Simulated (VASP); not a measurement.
# K2BrCl (Cmmm) in VASP: notebook

Aim: see how the results for K2BrCl move with the level of theory and the settings. Levels: r2SCAN, PBE. Tasks: single point.

Program: VASP 6.6.1. These are calculated values, not measurements. Logs are shortened: lines on timing, memory, paths and dates and some standing lists are left out, and cuts for length are marked.

### Step 1. The cell of the first run

It takes space group Cmmm (No. 65, orthorhombic). Conventional cell: a = 6.307 Å, b = 6.611 Å, c = 6.459 Å, α = 90.00°, β = 90.00°, γ = 90.00°. Around Cl (site symmetry mmm) lie 6 K at 3.15 to 3.31 Å. K (site symmetry mmm) has 4 Br at 3.15 to 3.31 Å and 2 Cl at 3.23 Å as nearest neighbours. K (site symmetry mmm) has 4 Cl at 3.15 to 3.31 Å and 2 Br at 3.23 Å as nearest neighbours. Around Br (site symmetry mmm) lie 6 K at 3.15 to 3.31 Å.

The cell was built by a generator and needn't be a form met in nature.

### Step 2. Single point, r2SCAN (shear_xy strain -4.7%)

File INCAR:

```
ALGO = Normal
EDIFF = 1E-6
ENCUT = 520
ISIF = 2
ISMEAR = 0
LASPH = T
LCHARG = T
LELF = T
LMIXTAU = T
LREAL = F
LVHAR = T
LWAVE = F
METAGGA = R2SCAN
NBANDS = 24
NELM = 60
PREC = Accurate
SIGMA = 0.01
```

File KPOINTS:

```
k-points
0
Gamma
  6 6 4
```

File POSCAR:

```
K2BrCl
1.0
    4.5673709325     -0.1075615855      0.0000000000
   -0.1075615855      4.5673709325      0.0000000000
    0.0000000000      0.0000000000      6.4589485198
Cl K Br
1 2 1
Direct
    0.0000000000      0.0000000000      0.0000000000
    0.0000000000      0.0000000000      0.5000000000
    0.5000000000      0.5000000000      0.0000000000
    0.5000000000      0.5000000000      0.5000000000
```

Potentials or basis: VASP PAW PBE potentials, release 64 (Cl, K_sv, Br).

On the command line:

```console
$ cat potpaw_PBE.64/Cl/POTCAR potpaw_PBE.64/K_sv/POTCAR potpaw_PBE.64/Br/POTCAR > POTCAR
$ mpirun -np 1 vasp_std > vasp.out
```

OUTCAR:

```text
EDIFF = 1E-6
   ENCUT = 520
   ISIF = 2
   ISMEAR = 0
   LASPH = T
   LREAL = F
   METAGGA = R2SCAN
   NELM = 60
   PREC = Accurate

 ion  position               nearest neighbor table
   1  0.000  0.000  0.000-   3 3.15   3 3.15   2 3.23   2 3.23
   2  0.000  0.000  0.500-   4 3.15   4 3.15   1 3.23   1 3.23
   3  0.500  0.500  0.000-   1 3.15   1 3.15   4 3.23   4 3.23
   4  0.500  0.500  0.500-   2 3.15   2 3.15   3 3.23   3 3.23

  LATTYP: Found a base centered orthorhombic cell.
 ALAT       =     6.3071228641
 B/A-ratio  =     1.0482359568
 C/A-ratio  =     1.0240720942

  Lattice vectors:

 A1 = (   4.5673709325,  -0.1075615855,   0.0000000000)
 A2 = (  -0.1075615855,   4.5673709325,   0.0000000000)
 A3 = (   0.0000000000,   0.0000000000,   6.4589485198)

Analysis of symmetry for initial positions (statically):
=====================================================================
 Subroutine PRICEL returns:
 Original cell was already a primitive cell.

 Routine SETGRP: Setting up the symmetry group for a
 base centered orthorhombic supercell.

 Subroutine GETGRP returns: Found  8 space group operations
 (whereof  8 operations were pure point group operations)
 out of a pool of  8 trial point group operations.

The static configuration has the point symmetry D_2h.

Analysis of symmetry for dynamics (positions and initial velocities):
=====================================================================
 Subroutine PRICEL returns:
 Original cell was already a primitive cell.

 Routine SETGRP: Setting up the symmetry group for a
 base centered orthorhombic supercell.

 Subroutine GETGRP returns: Found  8 space group operations
 (whereof  8 operations were pure point group operations)
 out of a pool of  8 trial point group operations.

The dynamic configuration has the point symmetry D_2h.

 Subroutine INISYM returns: Found  8 space group operations
 (whereof  8 operations are pure point group operations),
 and found     1 'primitive' translations

----------------------------------------------------------------------------------------

                                     Primitive cell

  volume of cell :     134.6646

  direct lattice vectors                    reciprocal lattice vectors
     4.567370933 -0.107561586  0.000000000     0.219065831  0.005159000  0.000000000
    -0.107561586  4.567370933  0.000000000     0.005159000  0.219065831  0.000000000
     0.000000000  0.000000000  6.458948520     0.000000000  0.000000000  0.154823962

  length of vectors
     4.568637295  4.568637295  6.458948520     0.219126570  0.219126570  0.154823962

  position of ions in fractional coordinates (direct lattice)
     0.000000000  0.000000000  0.000000000
     0.000000000  0.000000000  0.500000000
     0.500000000  0.500000000  0.000000000
     0.500000000  0.500000000  0.500000000

  ion indices of the primitive-cell ions
   primitive index   ion index
                 1           1
                 2           2
                 3           3
                 4           4

----------------------------------------------------------------------------------------

 KPOINTS: k-points

Automatic generation of k-mesh.
 Grid dimensions read from file:
 generate k-points for:    6    6    4

 Generating k-lattice:

  Cartesian coordinates                     Fractional coordinates (reciprocal lattice)
     0.036510972  0.000859833  0.000000000     0.166666667  0.000000000  0.000000000
     0.000859833  0.036510972  0.000000000     0.000000000  0.166666667  0.000000000
     0.000000000  0.000000000  0.038705990     0.000000000  0.000000000  0.250000000

  Length of vectors
     0.036521095  0.036521095  0.038705990

  Shift w.r.t. Gamma in fractional coordinates (k-lattice)
     0.000000000  0.000000000  0.000000000

 Subroutine IBZKPT returns following result:
 ===========================================

 Found     39 irreducible k-points:

 Following reciprocal coordinates:
            Coordinates               Weight
  0.000000  0.000000  0.000000      1.000000
  0.166667  0.000000  0.000000      4.000000
  0.333333 -0.000000  0.000000      4.000000
  0.500000  0.000000  0.000000      2.000000
  0.166667  0.166667  0.000000      2.000000
  0.333333  0.166667  0.000000      4.000000
[... 16 lines left out ...]
  0.333333  0.333333  0.250000      4.000000
  0.500000  0.333333  0.250000      8.000000
 [... further k-points ...]
   k-points           NKPTS =     39   k-points in BZ     NKDIM =     39   number of bands    NBANDS=     24
   number of dos      NEDOS =    301   number of ions     NIONS =      4
   total plane-waves  NPLWV =  62208
   dimension x,y,z NGX =    36 NGY =   36 NGZ =   48
   dimension x,y,z NGXF=    72 NGYF=   72 NGZF=   96
   ions per type =               1   2   1
   NGX,Y,Z   is equivalent  to a cutoff of  13.10, 13.10, 12.35 a.u.
   NGXF,Y,Z  is equivalent  to a cutoff of  26.20, 26.20, 24.71 a.u.
 SYSTEM =  unknown system
   PREC   = accura    normal or accurate (medium, high low for compatibility)
   ISTART =      0    job   : 0-new  1-cont  2-samecut
   ICHARG =      2    charge: 1-file 2-atom 10-const
   ISPIN  =      1    spin polarized calculation?
   LNONCOLLINEAR =      F non collinear calculations
   LSORBIT =      F    spin-orbit coupling
   LASPH  =      T    aspherical Exc in radial PAW
   ENCUT  =  520.0 eV  38.22 Ry    6.18 a.u.   8.49  8.49 12.01*2*pi/ulx,y,z
   NELM   =     60;   NELMIN=  2; NELMDL= -5     # of ELM steps
   EDIFF  = 0.1E-05   stopping-criterion for ELM
   LREAL  =      F    real-space projection
   EDIFFG = 0.1E-04   stopping-criterion for IOM
   NSW    =      0    number of steps for IOM
   IBRION =     -1    ionic relax: 0-MD 1-quasi-New 2-CG
   NFREE  =      0    steps in history (QN), initial steepest desc. (CG)
   ISIF   =      2    stress and relaxation
   ISYM   =      2    0-nonsym 1-usesym 2-fastsym
   POTIM  = 0.5000    time-step for ionic-motion
   TEBEG  =    0.0;   TEEND  =   0.0 temperature during run
   PSTRESS=    0.0 pullay stress
   NELECT =      32.0000    total number of electrons
   NUPDOWN=      -1.0000    fix difference up-down
   EMIN   =  10.00;   EMAX   =-10.00  energy-range for DOS
   EFERMI =   0.00;   METHOD = LEGACY
   ISMEAR =     0;   SIGMA  =   0.01  broadening in eV -4-tet -1-fermi 0-gaus
   EFERMI_NEDOS =   21; number of points for ismear=-14 and -15
   IALGO  =     38    algorithm
   IMIX   =      4    mixing-type and parameters
     AMIX     =   0.40;   BMIX     =  1.00
     AMIX_MAG =   1.60;   BMIX_MAG =  1.00
  volume/ion in A,a.u.               =      33.67       227.19
  Fermi-wavevector in a.u.,A,eV,Ry     =   1.014006  1.916193 13.989609  1.028207
  Thomas-Fermi vector in A             =   2.147208
   LORBIT       =      0    0 simple, 1 ext, 2 COOP (PROOUT), +10 PAW based schemes
   METAGGA = R2SCAN    functional components
   LHFCALC =     F    Hartree Fock is set to
   AEXX    =    0.0000 exact exchange contribution
   IVDW    =     0    specifies the selected vdW correction
   LEPSILON=     F    determine dielectric tensor
   LRPA    =     F    only Hartree local field effects (RPA)
 non-spin polarized calculation
 Gauss-broadening in eV      SIGMA  =   0.01
  energy-cutoff  :      520.00
  volume of cell :      134.66
 maximum number of plane-waves:      3672
 NGX is ok and might be reduce to    36
   NGX = 17   NGY = 17   NGZ = 25

 number of electron      32.0000002 magnetization

 Free energy of the ion-electron system (eV)
  ---------------------------------------------------
  ext. energy  EPLUGINS =         0.00000000
  ---------------------------------------------------
  free energy    TOTEN  =       -39.69784963 eV

  energy without entropy =      -39.69784963  energy(sigma->0) =      -39.69784963

 E-fermi :  -2.0895     XC(G=0):  -7.8226

 val. band max:       -2.1538691859   @ k =   0.0000   0.0000   0.0000
 cond. band min:       3.1963660493   @ k =   0.0000   0.0000   0.0000
 fundamental gap:      5.3502352351
 Fermi energy:        -2.0894649846

 k-point     1 :       0.0000    0.0000    0.0000
  band No.  band energies     occupation
      1     -30.8191      2.00000
      2     -30.8094      2.00000
      3     -14.9305      2.00000
      4     -14.8030      2.00000
      5     -13.6307      2.00000
      6     -13.5750      2.00000
[... 16 lines left out ...]
     23       7.3157      0.00000
     24       7.4992      0.00000

 k-point     2 :       0.1667    0.0000    0.0000
  band No.  band energies     occupation
      1     -30.8178      2.00000
      2     -30.8094      2.00000
      3     -14.9598      2.00000
      4     -14.8564      2.00000
      5     -13.6221      2.00000
      6     -13.5611      2.00000
[... 16 lines left out ...]
     23       7.5394      0.00000
     24       7.5601      0.00000

 k-point     3 :       0.3333   -0.0000    0.0000
  band No.  band energies     occupation
      1     -30.8149      2.00000
      2     -30.8098      2.00000
      3     -15.0108      2.00000
      4     -14.9549      2.00000
      5     -13.6005      2.00000
      6     -13.5490      2.00000
[... 16 lines left out ...]
     23       7.8585      0.00000
     24       8.0213      0.00000

 k-point     4 :       0.5000    0.0000    0.0000
  band No.  band energies     occupation
      1     -30.8125      2.00000
      2     -30.8110      2.00000
      3     -15.0278      2.00000
      4     -15.0064      2.00000
      5     -13.5825      2.00000
      6     -13.5535      2.00000
[... 16 lines left out ...]
     23       7.9076      0.00000
     24       8.0549      0.00000

 k-point     5 :       0.1667    0.1667    0.0000
  band No.  band energies     occupation
      1     -30.8165      2.00000
      2     -30.8095      2.00000
      3     -14.9870      2.00000
      4     -14.9038      2.00000
      5     -13.6126      2.00000
      6     -13.5795      2.00000
[... 451 lines left out ...]
 k-point    22 :      -0.1667    0.1667    0.2500
  band No.  band energies     occupation
      1     -30.8158      2.00000
      2     -30.8102      2.00000
      3     -14.9798      2.00000
      4     -14.9115      2.00000
      5     -13.5840      2.00000
      6     -13.5664      2.00000
[... 16 lines left out ...]
     23       7.6592      0.00000
     24       7.9997      0.00000

 k-point    23 :       0.3333    0.3333    0.2500
  band No.  band energies     occupation
      1     -30.8114      2.00000
      2     -30.8098      2.00000
      3     -14.9850      2.00000
      4     -14.9435      2.00000
      5     -13.6074      2.00000
      6     -13.5600      2.00000
[... 16 lines left out ...]
     23       8.2418      0.00000
     24       8.7553      0.00000

 k-point    24 :       0.5000    0.3333    0.2500
  band No.  band energies     occupation
      1     -30.8109      2.00000
      2     -30.8092      2.00000
      3     -14.9442      2.00000
      4     -14.8882      2.00000
      5     -13.6027      2.00000
      6     -13.5880      2.00000
[... 16 lines left out ...]
     23       8.5276      0.00000
     24       8.6797      0.00000

 [... further k-points ...]
[... 5 lines left out ...]
  --------------------------------------------------------------------------------------
  -------------------------------------------------------------------------------------
  Total        0.1326018      0.1326018      0.0197759      0.7489258      0.0000000      0.0000000
  in kB        1.5776348      1.5776348      0.2352842      8.9103732      0.0000000      0.0000000
  external PRESSURE =       1.1301846 kB  Pullay stress =       0.0000000 kB

 VOLUME and BASIS-vectors are now :
 -----------------------------------------------------------------------------
  energy-cutoff  :      520.00
  volume of cell :      134.66
      direct lattice vectors                 reciprocal lattice vectors
     4.567370933 -0.107561586  0.000000000     0.219065831  0.005159000  0.000000000
    -0.107561586  4.567370933  0.000000000     0.005159000  0.219065831  0.000000000
     0.000000000  0.000000000  6.458948520     0.000000000  0.000000000  0.154823962

 POSITION                                       TOTAL-FORCE (eV/Angst)
 -----------------------------------------------------------------------------------
      0.00000      0.00000      0.00000        -0.000000      0.000000      0.000000
      0.00000      0.00000      3.22947        -0.000000      0.000000      0.000000
      2.22990      2.22990      0.00000         0.000000      0.000000      0.000000
      2.22990      2.22990      3.22947         0.000000      0.000000      0.000000
 -----------------------------------------------------------------------------------
    total drift:                               -0.000000      0.000000      0.000000

  FREE ENERGIE OF THE ION-ELECTRON SYSTEM (eV)
  ---------------------------------------------------
  free  energy   TOTEN  =       -39.6978496278 eV

  energy  without entropy=      -39.6978496278  energy(sigma->0) =      -39.69784963
```

Run time: 11 min. Hardware: 1 thread of AMD EPYC 7R13 (Zen 3), shared host; peak memory 0.28 GiB.

What came out:

| Property | Result |
| --- | --- |
| Free energy | -39.6978 eV |
| Pressure | 0.1 GPa |
| Band gap on the k mesh | 5.35 eV, direct |

Caveat: the PAW data sets were made with another functional, which shifts forces and pressure a little. A k mesh can miss the band edges.

### Step 3. Single point, PBE (shear_xy strain -4.7%)

File INCAR:

```
SYSTEM = K2BrCl
PREC = Accurate
ENCUT = 520
EDIFF = 1E-7
ISMEAR = -1
SIGMA = 0.02
LREAL = .False.
LASPH = .True.
NELM = 100
ALGO = Normal
ISIF = 2
LWAVE = .False.
LCHARG = .True.
GGA = PE
LELF = .True.
LVHAR = .True.
NBANDS = 24
```

File KPOINTS:

```
Automatic mesh
0
Gamma
  6 6 4
  0 0 0
```

POSCAR is that of step 2.

Potentials or basis: VASP PAW PBE potentials, release 64 (Cl, K_sv, Br).

On the command line:

```console
$ cat potpaw_PBE.64/Cl/POTCAR potpaw_PBE.64/K_sv/POTCAR potpaw_PBE.64/Br/POTCAR > POTCAR
$ mpirun -np 1 vasp_std > vasp.out
```

OUTCAR:

```text
SYSTEM = K2BrCl
   PREC = Accurate
   ENCUT = 520
   EDIFF = 1E-7
   ISMEAR = -1
   LREAL = .False.
   LASPH = .True.
   NELM = 100
   ISIF = 2
   GGA = PE

 ion  position               nearest neighbor table
   1  0.000  0.000  0.000-   3 3.15   3 3.15   2 3.23   2 3.23
   2  0.000  0.000  0.500-   4 3.15   4 3.15   1 3.23   1 3.23
   3  0.500  0.500  0.000-   1 3.15   1 3.15   4 3.23   4 3.23
   4  0.500  0.500  0.500-   2 3.15   2 3.15   3 3.23   3 3.23

  LATTYP: Found a base centered orthorhombic cell.
[... 841 lines left out ...]
     23       8.0915      0.00000
     24       8.2291      0.00000

 [... further k-points ...]
[... 5 lines left out ...]
  --------------------------------------------------------------------------------------
  -------------------------------------------------------------------------------------
  Total        0.7469086      0.7469086      0.6434289      0.7069723      0.0000000      0.0000000
  in kB        8.8863737      8.8863737      7.6552200      8.4112303      0.0000000      0.0000000
  external PRESSURE =       8.4759891 kB  Pullay stress =       0.0000000 kB

 VOLUME and BASIS-vectors are now :
 -----------------------------------------------------------------------------
  energy-cutoff  :      520.00
  volume of cell :      134.66
      direct lattice vectors                 reciprocal lattice vectors
     4.567370933 -0.107561586  0.000000000     0.219065831  0.005159000  0.000000000
    -0.107561586  4.567370933  0.000000000     0.005159000  0.219065831  0.000000000
     0.000000000  0.000000000  6.458948520     0.000000000  0.000000000  0.154823962

 POSITION                                       TOTAL-FORCE (eV/Angst)
 -----------------------------------------------------------------------------------
      0.00000      0.00000      0.00000         0.000000     -0.000000      0.000000
      0.00000      0.00000      3.22947         0.000000     -0.000000      0.000000
      2.22990      2.22990      0.00000        -0.000000     -0.000000      0.000000
      2.22990      2.22990      3.22947        -0.000000      0.000000      0.000000
 -----------------------------------------------------------------------------------
    total drift:                                0.000000      0.000000      0.000000

  FREE ENERGIE OF THE ION-ELECTRON SYSTEM (eV)
  ---------------------------------------------------
  free  energy   TOTEN  =       -12.9673427806 eV

  energy  without entropy=      -12.9673427806  energy(sigma->0) =      -12.96734278
```

Wall time 1.9 min (1 thread of AMD EPYC 7R13 (Zen 3), shared host); peak memory 0.27 GiB.

What came out:

- Free energy: -12.9673 eV
- Pressure: 0.8 GPa
- Band gap on the k mesh: 4.72 eV, direct

Stress tensor (GPa, compression positive):
```
0.89 0.84 0.00
0.84 0.89 0.00
0.00 0.00 0.77
```

A k mesh can miss the band edges.
